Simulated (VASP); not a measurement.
Method: LDA (Ceperley-Alder, Perdew-Zunger), VASP's LDA PAW potentials (set 64) (plane waves; VASP).

Input for VASP

File KPOINTS:
```
k-points along high-symmetry lines
10
Line-mode
Reciprocal
  0.000000   0.000000   0.000000 ! GAMMA
  0.000000   0.000000   0.500000 ! X

  0.000000   0.000000   0.500000 ! X
  0.250000   0.250000   0.250000 ! P

  0.250000   0.250000   0.250000 ! P
  0.000000   0.500000   0.000000 ! N

  0.000000   0.500000   0.000000 ! N
  0.000000   0.000000   0.000000 ! GAMMA

  0.000000   0.000000   0.000000 ! GAMMA
  0.500000   0.500000  -0.500000 ! M

  0.500000   0.500000  -0.500000 ! M
  0.272896   0.727104  -0.272896 ! S

 -0.272896   0.272896   0.272896 ! S_0
  0.000000   0.000000   0.000000 ! GAMMA

  0.000000   0.000000   0.500000 ! X
 -0.045793   0.045793   0.500000 ! R

  0.500000   0.500000  -0.045793 ! G
  0.500000   0.500000  -0.500000 ! M
```

INCAR:
```
SYSTEM = Fe2Si
PREC = Accurate
ENCUT = 400
EDIFF = 1E-7
NELM = 100
ALGO = Normal
LREAL = .FALSE.
LASPH = .TRUE.
ISMEAR = 0
SIGMA = 0.05
LMAXMIX = 4
ISPIN = 2
LORBIT = 11
LWAVE = .FALSE.
LCHARG = .FALSE.
ICHARG = 11
```

File POSCAR:
```
Fe2Si
4.7134250
 -0.2805456806   0.2805456806   0.9179259942
  0.2805456806  -0.2805456806   0.9179259942
  0.2805456806   0.2805456806  -0.9179259942
Fe Si
2 1
Direct
  0.3386272568   0.3386272568   0.0000000000
  0.6613727432   0.6613727432   0.0000000000
  0.0000000000   0.0000000000   0.0000000000
```

POTCAR, in this order: Fe Si (LDA.64 set). Program: vasp_std. Read from the step before: CHGCAR. The INCAR's line for the spin-polarised start is left out here.

The resulting files:

OUTCAR:
```
 ion  position               nearest neighbor table
   1  0.339  0.339  0.000-   3 2.33   3 2.33   3 2.33   3 2.33   2 2.42   2 2.42   2 2.42   2 2.42
                             2 2.79   3 2.93
   2  0.661  0.661  0.000-   3 2.33   3 2.33   3 2.33   3 2.33   1 2.42   1 2.42   1 2.42   1 2.42
                             1 2.79   3 2.93
   3  0.000  0.000  0.000-   2 2.33   2 2.33   2 2.33   1 2.33   2 2.33   1 2.33   1 2.33   1 2.33
                             1 2.93   2 2.93
  LATTYP: Found a body centered tetragonal cell.
 ALAT       =     2.6446620488
 C/A-ratio  =     3.2719305902
 Subroutine PRICEL returns:
 Original cell was already a primitive cell.
 Subroutine GETGRP returns: Found 16 space group operations
The static configuration has the point symmetry D_4h.
The dynamic configuration has the point symmetry D_4h.
The overall configuration has the point symmetry D_4h.
 Subroutine INISYM returns: Found 16 space group operations
   k-points           NKPTS =     90   k-points in BZ     NKDIM =     90   number of bands    NBANDS=     15
   number of dos      NEDOS =    301   number of ions     NIONS =      3
   total plane-waves  NPLWV =  32768
   dimension x,y,z NGX =    32 NGY =   32 NGZ =   32
   dimension x,y,z NGXF=    64 NGYF=   64 NGZF=   64
   ions per type =               2   1
   PREC   = accura    normal or accurate (medium, high low for compatibility)
   ISTART =      0    job   : 0-new  1-cont  2-samecut
   ICHARG =     11    charge: 1-file 2-atom 10-const
   ISPIN  =      2    spin polarized calculation?
   LNONCOLLINEAR =      F non collinear calculations
   LSORBIT =      F    spin-orbit coupling
   INIWAV =      1    electr: 0-lowe 1-rand  2-diag
   ENCUT  =  400.0 eV  29.40 Ry    5.42 a.u.   7.69  7.69  7.69*2*pi/ulx,y,z
   NELM   =    100;   NELMIN=  2; NELMDL= -5     # of ELM steps
   EDIFF  = 0.1E-06   stopping-criterion for ELM
   LREAL  =      F    real-space projection
   NLSPLINE    = F    spline interpolate recip. space projectors
   LMAXMIX     =    4 max onsite mixed and CHGCAR
   VOSKOWN=      0    Vosko Wilk Nusair interpolation
   EDIFFG = 0.1E-05   stopping-criterion for IOM
   NSW    =      0    number of steps for IOM
   NBLOCK =      1;   KBLOCK =      1    inner block; outer block
...
```

**OSZICAR**
```
       N       E                     dE             d eps       ncg     rms          rms(c)
DAV:   1     0.972142893316E+02    0.97214E+02   -0.75731E+03  5400   0.134E+03
DAV:   2    -0.207266608195E+02   -0.11794E+03   -0.11093E+03  5400   0.284E+02
DAV:   3    -0.243302220219E+02   -0.36036E+01   -0.34879E+01  6874   0.661E+01
DAV:   4    -0.244045873032E+02   -0.74365E-01   -0.73943E-01  6344   0.817E+00
DAV:   5    -0.244067220184E+02   -0.21347E-02   -0.21336E-02  7124   0.126E+00
DAV:   6    -0.244068035953E+02   -0.81577E-04   -0.81574E-04  6726   0.202E-01
DAV:   7    -0.244068069619E+02   -0.33666E-05   -0.33656E-05  7065   0.356E-02
DAV:   8    -0.244068071515E+02   -0.18958E-06   -0.19098E-06  5365   0.725E-03
DAV:   9    -0.244068071624E+02   -0.10927E-07   -0.94682E-08  4587   0.166E-03
   1 F= -.24406807E+02 E0= -.24402361E+02  d E =-.889270E-02  mag=     2.0334
```

### OUTCAR
```



 magnetization (x)

# of ion       s       p       d       tot
------------------------------------------
    1        0.000   0.003   1.206   1.209
    2        0.000   0.003   1.206   1.209
    3       -0.006  -0.022   0.000  -0.028
--------------------------------------------------
tot         -0.006  -0.017   2.412   2.389
```
(Selected blocks of OUTCAR.)

File OUTCAR:
```
 val. band max:        9.8816867260   @ k =   0.0556   0.0556   0.4444

 cond. band min:       9.8898577176   @ k =  -0.0204   0.0204   0.5000



 spin component 1

 k-point     1 :       0.0000    0.0000    0.0000
  band No.  band energies     occupation
      1      -3.5821      1.00000
      2       3.2168      1.00000
      3       5.4503      1.00000
      4       5.7585      1.00000
      5       7.0392      1.00000
      6       8.0140      1.00000
      7       8.0140      1.00000
      8       8.4245      1.00000
      9       8.4245      1.00000
     10       8.5745      1.00000
     11       9.4901      1.00000
     12       9.5982      1.00000
     13       9.9004      0.38050
     14      17.5452      0.00000
     15      17.5460      0.00000

 k-point     2 :       0.0000    0.0000    0.0556
  band No.  band energies     occupation
      1      -3.4533      1.00000
      2       3.3223      1.00000
      3       5.5057      1.00000
      4       5.8038      1.00000
      5       6.9061      1.00000
      6       7.9785      1.00000
      7       7.9816      1.00000
      8       8.0455      1.00000
      9       8.4923      1.00000
     10       8.6675      1.00000
     11       9.5253      1.00000
     12       9.7540      0.99994
     13      10.0130      0.00024
     14      16.2509      0.00000
     15      17.0570      0.00000

 k-point     3 :       0.0000    0.0000    0.1111
  band No.  band energies     occupation
      1      -3.0719      1.00000
      2       3.6263      1.00000
      3       5.6510      1.00000
      4       5.9374      1.00000
      5       6.5640      1.00000
      6       7.5660      1.00000
      7       7.8809      1.00000
      8       7.8927      1.00000
      9       8.5256      1.00000
     10       8.6513      1.00000
     11       9.3078      1.00000
     12      10.3290      0.00000
     13      10.3504      0.00000
     14      15.1573      0.00000
...
```

The density is held fixed in this step and the k-points lie only on the band path, so its total energy, stress and magnetic moments have no physical meaning. The crystal is a metal: the printed band edges are only levels on either side of the Fermi level, not a gap. The run has a spin-polarised start.

The structure comes from a computed database's Fe2Si entry (I4/mmm); how it stands against other phases isn't given here. It was relaxed first, which changed the volume by -6 %.
